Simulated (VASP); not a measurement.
# NbTe2 (fluorite type) (Fm-3m) in VASP: electric field gradients with PBE

Aim: the electric field gradients of NbTe2 (fluorite type) with PBE.

Everything below comes from runs of VASP 6.6.1. Logs are shortened: lines on timing, memory, paths and dates and some standing lists are left out, and cuts for length are marked.

### Step 1. The cell of the first run

Symmetry: Fm-3m, No. 225, cubic system. Conventional cell: a = 6.866 Å, b = 6.866 Å, c = 6.866 Å, α = 90.00°, β = 90.00°, γ = 90.00°. Within 3.9 Å of Nb (site symmetry m-3m) lie 8 Te at 2.97 Å. Te (site symmetry -43m) has 4 Nb at 2.97 Å and 6 Te at 3.43 Å within 3.9 Å.

### Step 2. Electric field gradients, PBE

File INCAR:

```
  ALGO = Normal
  EDIFF = 1E-8
  ENCUT = 400
  GGA = PE
  GGA_COMPAT = F
  ISIF = 2
  ISMEAR = -1
  LASPH = T
  LCHARG = F
  LEFG = T
  LREAL = F
  LWAVE = F
  NBANDS = 20
  NELM = 120
  PREC = Accurate
  SIGMA = 0.03
```

File KPOINTS:

```
k-points
0
Gamma
  9 9 9
```

File POSCAR:

```
NbTe2
1.0
    0.0000000000      3.4328801883      3.4328801883
    3.4328801883      0.0000000000      3.4328801883
    3.4328801883      3.4328801883      0.0000000000
Nb Te
1 2
Direct
    0.0000000000      0.0000000000      0.0000000000
    0.2500000000      0.2500000000      0.2500000000
    0.7500000000      0.7500000000      0.7500000000
```

Potentials or basis: VASP PAW PBE potentials, release 64 (Nb_sv, Te).

Started as:

```console
> cat potpaw_PBE.64/Nb_sv/POTCAR potpaw_PBE.64/Te/POTCAR > POTCAR
> mpirun -np 1 vasp_std > vasp.out
```

OUTCAR:

```text
EDIFF = 1E-8
   ENCUT = 400
   GGA = PE
   ISIF = 2
   ISMEAR = -1
   LASPH = T
   LREAL = F
   NELM = 120
   PREC = Accurate

 ion  position               nearest neighbor table
   1  0.000  0.000  0.000-   3 2.97   3 2.97   3 2.97   2 2.97   2 2.97   2 2.97   3 2.97   2 2.97

   2  0.250  0.250  0.250-   1 2.97   1 2.97   1 2.97   1 2.97   3 3.43   3 3.43   3 3.43   3 3.43
                             3 3.43   3 3.43
   3  0.750  0.750  0.750-   1 2.97   1 2.97   1 2.97   1 2.97   2 3.43   2 3.43   2 3.43   2 3.43
                             2 3.43   2 3.43

  LATTYP: Found a face centered cubic cell.
 ALAT       =     6.8657603766

  Lattice vectors:

 A1 = (   0.0000000000,   3.4328801883,   3.4328801883)
 A2 = (   3.4328801883,   0.0000000000,   3.4328801883)
 A3 = (   3.4328801883,   3.4328801883,   0.0000000000)

Analysis of symmetry for initial positions (statically):
=====================================================================
 Subroutine PRICEL returns:
 Original cell was already a primitive cell.

 Routine SETGRP: Setting up the symmetry group for a
 face centered cubic supercell.

 Subroutine GETGRP returns: Found 48 space group operations
 (whereof 48 operations were pure point group operations)
 out of a pool of 48 trial point group operations.

The static configuration has the point symmetry O_h .

Analysis of symmetry for dynamics (positions and initial velocities):
=====================================================================
 Subroutine PRICEL returns:
 Original cell was already a primitive cell.

 Routine SETGRP: Setting up the symmetry group for a
 face centered cubic supercell.

 Subroutine GETGRP returns: Found 48 space group operations
 (whereof 48 operations were pure point group operations)
 out of a pool of 48 trial point group operations.

The dynamic configuration has the point symmetry O_h .

 Subroutine INISYM returns: Found 48 space group operations
 (whereof 48 operations are pure point group operations),
 and found     1 'primitive' translations

----------------------------------------------------------------------------------------

                                     Primitive cell

  volume of cell :      80.9107

  direct lattice vectors                    reciprocal lattice vectors
     0.000000000  3.432880188  3.432880188    -0.145650291  0.145650291  0.145650291
     3.432880188  0.000000000  3.432880188     0.145650291 -0.145650291  0.145650291
     3.432880188  3.432880188  0.000000000     0.145650291  0.145650291 -0.145650291

  length of vectors
     4.854825720  4.854825720  4.854825720     0.252273705  0.252273705  0.252273705

  position of ions in fractional coordinates (direct lattice)
     0.000000000  0.000000000  0.000000000
     0.250000000  0.250000000  0.250000000
     0.750000000  0.750000000  0.750000000

  ion indices of the primitive-cell ions
   primitive index   ion index
                 1           1
                 2           2
                 3           3

----------------------------------------------------------------------------------------

 KPOINTS: k-points

Automatic generation of k-mesh.
 Grid dimensions read from file:
 generate k-points for:    9    9    9

 Generating k-lattice:

  Cartesian coordinates                     Fractional coordinates (reciprocal lattice)
    -0.016183366  0.016183366  0.016183366     0.111111111  0.000000000  0.000000000
     0.016183366 -0.016183366  0.016183366     0.000000000  0.111111111  0.000000000
     0.016183366  0.016183366 -0.016183366     0.000000000  0.000000000  0.111111111

  Length of vectors
     0.028030412  0.028030412  0.028030412

  Shift w.r.t. Gamma in fractional coordinates (k-lattice)
     0.000000000  0.000000000  0.000000000

 Subroutine IBZKPT returns following result:
 ===========================================

 Found     35 irreducible k-points:

 Following reciprocal coordinates:
            Coordinates               Weight
  0.000000  0.000000  0.000000      1.000000
  0.111111  0.000000  0.000000      8.000000
  0.222222  0.000000  0.000000      8.000000
  0.333333  0.000000  0.000000      8.000000
  0.444444  0.000000  0.000000      8.000000
  0.111111  0.111111  0.000000      6.000000
[... 16 lines left out ...]
 -0.333333  0.333333  0.000000     12.000000
  0.444444  0.444444  0.000000      6.000000
 [... further k-points ...]
   k-points           NKPTS =     35   k-points in BZ     NKDIM =     35   number of bands    NBANDS=     20
   number of dos      NEDOS =    301   number of ions     NIONS =      3
   total plane-waves  NPLWV =  32768
   dimension x,y,z NGX =    32 NGY =   32 NGZ =   32
   dimension x,y,z NGXF=    64 NGYF=   64 NGZF=   64
   ions per type =               1   2
   NGX,Y,Z   is equivalent  to a cutoff of  10.96, 10.96, 10.96 a.u.
   NGXF,Y,Z  is equivalent  to a cutoff of  21.92, 21.92, 21.92 a.u.
 SYSTEM =  unknown system
   PREC   = accura    normal or accurate (medium, high low for compatibility)
   ISTART =      0    job   : 0-new  1-cont  2-samecut
   ICHARG =      2    charge: 1-file 2-atom 10-const
   ISPIN  =      1    spin polarized calculation?
   LNONCOLLINEAR =      F non collinear calculations
   LSORBIT =      F    spin-orbit coupling
   LASPH  =      T    aspherical Exc in radial PAW
   ENCUT  =  400.0 eV  29.40 Ry    5.42 a.u.   7.92  7.92  7.92*2*pi/ulx,y,z
   NELM   =    120;   NELMIN=  2; NELMDL= -5     # of ELM steps
   EDIFF  = 0.1E-07   stopping-criterion for ELM
   LREAL  =      F    real-space projection
   EDIFFG = 0.1E-06   stopping-criterion for IOM
   NSW    =      0    number of steps for IOM
   IBRION =     -1    ionic relax: 0-MD 1-quasi-New 2-CG
   NFREE  =      0    steps in history (QN), initial steepest desc. (CG)
   ISIF   =      2    stress and relaxation
   ISYM   =      2    0-nonsym 1-usesym 2-fastsym
   POTIM  = 0.5000    time-step for ionic-motion
   TEBEG  =    0.0;   TEEND  =   0.0 temperature during run
   PSTRESS=    0.0 pullay stress
   NELECT =      25.0000    total number of electrons
   NUPDOWN=      -1.0000    fix difference up-down
   EMIN   =  10.00;   EMAX   =-10.00  energy-range for DOS
   EFERMI =   0.00;   METHOD = LEGACY
   ISMEAR =    -1;   SIGMA  =   0.03  broadening in eV -4-tet -1-fermi 0-gaus
   EFERMI_NEDOS =   21; number of points for ismear=-14 and -15
   IALGO  =     38    algorithm
   IMIX   =      4    mixing-type and parameters
     AMIX     =   0.40;   BMIX     =  1.00
     AMIX_MAG =   1.60;   BMIX_MAG =  1.00
  volume/ion in A,a.u.               =      26.97       182.00
  Fermi-wavevector in a.u.,A,eV,Ry     =   1.106758  2.091470 16.665971  1.224914
  Thomas-Fermi vector in A             =   2.243264
   LORBIT       =      0    0 simple, 1 ext, 2 COOP (PROOUT), +10 PAW based schemes
   GGA     = PE    functional components
   LHFCALC =     F    Hartree Fock is set to
   AEXX    =    0.0000 exact exchange contribution
   IVDW    =     0    specifies the selected vdW correction
   LEPSILON=     F    determine dielectric tensor
   LRPA    =     F    only Hartree local field effects (RPA)
 non-spin polarized calculation
  energy-cutoff  :      400.00
  volume of cell :       80.91
 maximum number of plane-waves:      1484
   NGX = 15   NGY = 15   NGZ = 15

 number of electron      24.9999999 magnetization

 Free energy of the ion-electron system (eV)
  ---------------------------------------------------
  ext. energy  EPLUGINS =         0.00000000
  ---------------------------------------------------
  free energy    TOTEN  =       -16.39331967 eV

  energy without entropy =      -16.36972457  energy(sigma->0) =      -16.38152212

 E-fermi :   8.0606     XC(G=0): -10.1021

 val. band max:        8.0577666535   @ k =  -0.3333   0.4444   0.2222
 cond. band min:       8.0626029731   @ k =  -0.4444   0.1111   0.0000
 fundamental gap:      0.0048363196
 Fermi energy:         8.0605747690

 k-point     1 :       0.0000    0.0000    0.0000
  band No.  band energies     occupation
      1     -47.2711      2.00000
      2     -23.3388      2.00000
      3     -23.3388      2.00000
      4     -23.3388      2.00000
      5      -5.1176      2.00000
      6      -1.2993      2.00000
[... 12 lines left out ...]
     19      11.4514      0.00000
     20      11.4514      0.00000
[... 507 lines left out ...]
 k-point    24 :       0.4444    0.4444    0.0000
  band No.  band energies     occupation
      1     -47.2707      2.00000
      2     -23.3514      2.00000
      3     -23.3428      2.00000
      4     -23.3428      2.00000
      5      -3.7203      2.00000
      6      -2.7614      2.00000
[... 12 lines left out ...]
     19      14.2022      0.00000
     20      14.7247      0.00000

 [... further k-points ...]
[... 5 lines left out ...]
  --------------------------------------------------------------------------------------
  -------------------------------------------------------------------------------------
  Total       -0.0939503     -0.0939503     -0.0939503      0.0000000      0.0000000     -0.0000000
  in kB       -1.8603847     -1.8603847     -1.8603847      0.0000000      0.0000000     -0.0000000
  external PRESSURE =      -1.8603847 kB  Pullay stress =       0.0000000 kB

 VOLUME and BASIS-vectors are now :
 -----------------------------------------------------------------------------
  energy-cutoff  :      400.00
  volume of cell :       80.91
      direct lattice vectors                 reciprocal lattice vectors
     0.000000000  3.432880188  3.432880188    -0.145650291  0.145650291  0.145650291
     3.432880188  0.000000000  3.432880188     0.145650291 -0.145650291  0.145650291
     3.432880188  3.432880188  0.000000000     0.145650291  0.145650291 -0.145650291

 POSITION                                       TOTAL-FORCE (eV/Angst)
 -----------------------------------------------------------------------------------
      0.00000      0.00000      0.00000        -0.000000     -0.000000     -0.000000
      1.71644      1.71644      1.71644         0.000000      0.000000      0.000000
      5.14932      5.14932      5.14932         0.000000     -0.000000      0.000000
 -----------------------------------------------------------------------------------
    total drift:                                0.000000     -0.000000      0.000000

  FREE ENERGIE OF THE ION-ELECTRON SYSTEM (eV)
  ---------------------------------------------------
  free  energy   TOTEN  =       -16.3933196724 eV

  energy  without entropy=      -16.3697245750  energy(sigma->0) =      -16.38152212

 Electric field gradients (V/A^2)
---------------------------------------------------------------------
 ion       V_xx      V_yy      V_zz      V_xy      V_xz      V_yz
---------------------------------------------------------------------
   1      -0.000    -0.000     0.000    -0.000    -0.000    -0.000
   2       0.000     0.000    -0.000     0.000     0.000     0.000
   3      -0.000     0.000    -0.000     0.000     0.000     0.000
---------------------------------------------------------------------

 Electric field gradients after diagonalization (V/A^2)
 (convention: |V_zz| > |V_xx| > |V_yy|)
----------------------------------------------------------------------
 ion       V_xx      V_yy      V_zz     asymmetry (V_yy - V_xx)/ V_zz
----------------------------------------------------------------------
   1       0.000     0.000    -0.000       0.000
   2      -0.000    -0.000     0.001       0.000
   3      -0.000    -0.000     0.001       0.000
----------------------------------------------------------------------

           NMR quadrupolar parameters

 Cq : quadrupolar parameter    Cq=e*Q*V_zz/h
 eta: asymmetry parameters     (V_yy - V_xx)/ V_zz
 Q  : nuclear electric quadrupole moment in mb (millibarn)
----------------------------------------------------------------------
 ion       Cq(MHz)       eta       Q (mb)
----------------------------------------------------------------------
   1      -0.000       0.000       1.000
   2       0.000       0.000       1.000
   3       0.000       0.000       1.000
----------------------------------------------------------------------
```

It took 27 s on 1 thread of Intel Xeon 8481C, shared host; peak memory 0.19 GiB.

What came out:

```yaml
Free_energy: -16.3933 eV
Pressure: -0.2 GPa
Band_gap_on_the_k_mesh: zero (an odd number of electrons rules out a gap without spin polarisation)
Largest_electric_field_gradient_by_atom: under 0.05 V/Å² on every atom
```

Caveat: spin-orbit coupling is left out, which moves the levels of the heavy elements; an odd number of electrons without spin polarisation forces a metal; a magnetic or distorted state may lie lower.
